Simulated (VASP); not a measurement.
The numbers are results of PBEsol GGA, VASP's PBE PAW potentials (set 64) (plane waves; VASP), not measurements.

VASP input:

File POSCAR:
```
PbI2
1
    4.7266230000     0.0000000000     0.0000000000
   -2.3633120000     4.0933760000     0.0000000000
    0.0000000000     0.0000000000     7.4362790000
Pb I
1 2
Direct
  0.0000000000   0.0000000000   0.0000000000
  0.6666670000   0.3333330000   0.7409500000
  0.3333330000   0.6666670000   0.2590500000
```

INCAR:
```
ALGO = Normal
EDIFF = 1E-6
ENCUT = 180
GGA = PS
ISIF = 2
ISMEAR = -1
LASPH = .TRUE.
LCHARG = .FALSE.
LMAXMIX = 4
LREAL = .FALSE.
LWAVE = .FALSE.
NELM = 100
PREC = Accurate
SIGMA = 0.05
SYSTEM = PbI2
```

File KPOINTS:
```
K-points
0
G
8 8 5
0 0 0
```

POTCAR, in this order: Pb_d I (PBE.64 set). Program: vasp_std.

Output

### OUTCAR
```
 ion  position               nearest neighbor table
   1  0.000  0.000  0.000-   2 3.34   3 3.34   2 3.34   3 3.34   2 3.34   3 3.34
   2  0.667  0.333  0.741-   1 3.34   1 3.34   1 3.34
   3  0.333  0.667  0.259-   1 3.34   1 3.34   1 3.34
  LATTYP: Found a hexagonal cell.
 ALAT       =     4.7266230000
 C/A-ratio  =     1.5732752538
 Subroutine PRICEL returns:
 Original cell was already a primitive cell.
 Subroutine GETGRP returns: Found 12 space group operations
The static configuration has the point symmetry D_3d.
The dynamic configuration has the point symmetry D_3d.
 Subroutine INISYM returns: Found 12 space group operations
 Subroutine IBZKPT returns following result:
 Found     40 irreducible k-points:

 Following reciprocal coordinates:
            Coordinates               Weight
  0.000000  0.000000  0.000000      1.000000
  0.125000 -0.000000  0.000000      6.000000
  0.250000 -0.000000  0.000000      6.000000
  0.375000 -0.000000  0.000000      6.000000
  0.500000 -0.000000  0.000000      3.000000
  0.125000  0.125000  0.000000      6.000000
  0.250000  0.125000  0.000000     12.000000
  0.375000  0.125000  0.000000     12.000000
  0.250000  0.250000  0.000000      6.000000
  0.375000  0.250000  0.000000      6.000000
  0.000000  0.000000  0.200000      2.000000
  0.125000 -0.000000  0.200000      6.000000
  0.000000  0.125000  0.200000      6.000000
  0.250000 -0.000000  0.200000      6.000000
  0.000000  0.250000  0.200000      6.000000
  0.375000 -0.000000  0.200000      6.000000
  0.000000  0.375000  0.200000      6.000000
  0.500000 -0.000000  0.200000      6.000000
  0.125000  0.125000  0.200000     12.000000
  0.250000  0.125000  0.200000     12.000000
 -0.125000  0.375000  0.200000     12.000000
  0.375000  0.125000  0.200000     12.000000
...
```

### OSZICAR
```
       N       E                     dE             d eps       ncg     rms          rms(c)
DAV:   1     0.117196579152E+03    0.11720E+03   -0.73773E+03  1712   0.560E+02
DAV:   2    -0.272511622576E+01   -0.11992E+03   -0.11735E+03  1878   0.207E+02
DAV:   3    -0.879487838193E+01   -0.60698E+01   -0.60508E+01  1566   0.472E+01
DAV:   4    -0.889050877382E+01   -0.95630E-01   -0.95612E-01  1678   0.691E+00
DAV:   5    -0.889231864567E+01   -0.18099E-02   -0.18099E-02  1676   0.789E-01    0.378E+00
DAV:   6    -0.861212998952E+01    0.28019E+00   -0.80906E-01  1508   0.606E+00    0.251E+00
DAV:   7    -0.861060953234E+01    0.15205E-02   -0.22997E-01  1520   0.281E+00    0.121E+00
DAV:   8    -0.861454847543E+01   -0.39389E-02   -0.23327E-02  1472   0.102E+00    0.210E-01
DAV:   9    -0.861450457564E+01    0.43900E-04   -0.34791E-03  1498   0.327E-01    0.658E-02
DAV:  10    -0.861456622921E+01   -0.61654E-04   -0.34472E-04  1532   0.154E-01    0.320E-02
DAV:  11    -0.861458310894E+01   -0.16880E-04   -0.39518E-05  1532   0.449E-02    0.950E-03
DAV:  12    -0.861458340941E+01   -0.30048E-06   -0.95876E-06  1638   0.239E-02
   1 F= -.86145834E+01 E0= -.86145834E+01  d E =-.415246E-10
```

File OUTCAR:
```
------------------------ aborting loop because EDIFF is reached ----------------------------------------
  FORCE on cell =-STRESS in cart. coord.  units (eV):
  Direction    XX          YY          ZZ          XY          YZ          ZX
  --------------------------------------------------------------------------------------
  Total      -15.6713226    -15.6713258    -15.7296689      0.0000019      0.0000000     -0.0000000
  in kB     -174.5130689   -174.5131037   -175.1628024      0.0000213      0.0000000     -0.0000000
  external PRESSURE =    -174.7296584 kB  Pullay stress =       0.0000000 kB
  volume of cell :      143.88
      direct lattice vectors                 reciprocal lattice vectors
     4.726623000  0.000000000  0.000000000     0.211567540  0.122148590  0.000000000
    -2.363312000  4.093376000  0.000000000     0.000000000  0.244297128  0.000000000
     0.000000000  0.000000000  7.436279000     0.000000000  0.000000000  0.134475858
  FREE ENERGIE OF THE ION-ELECTRON SYSTEM (eV)
  ---------------------------------------------------
  free  energy   TOTEN  =        -8.6145834094 eV

  energy  without entropy=       -8.6145834094  energy(sigma->0) =       -8.61458341
```
(Selected blocks of OUTCAR.)

At this cut-off the stress carries a Pulay error, which pulls relaxed volumes low.

The structure comes from a computed database's PbI2 entry; how it stands against other phases isn't given here. The cell was not relaxed at this level. The run is one of a series of settings (ENCUT = 180 against the base run), some of them coarse on purpose.
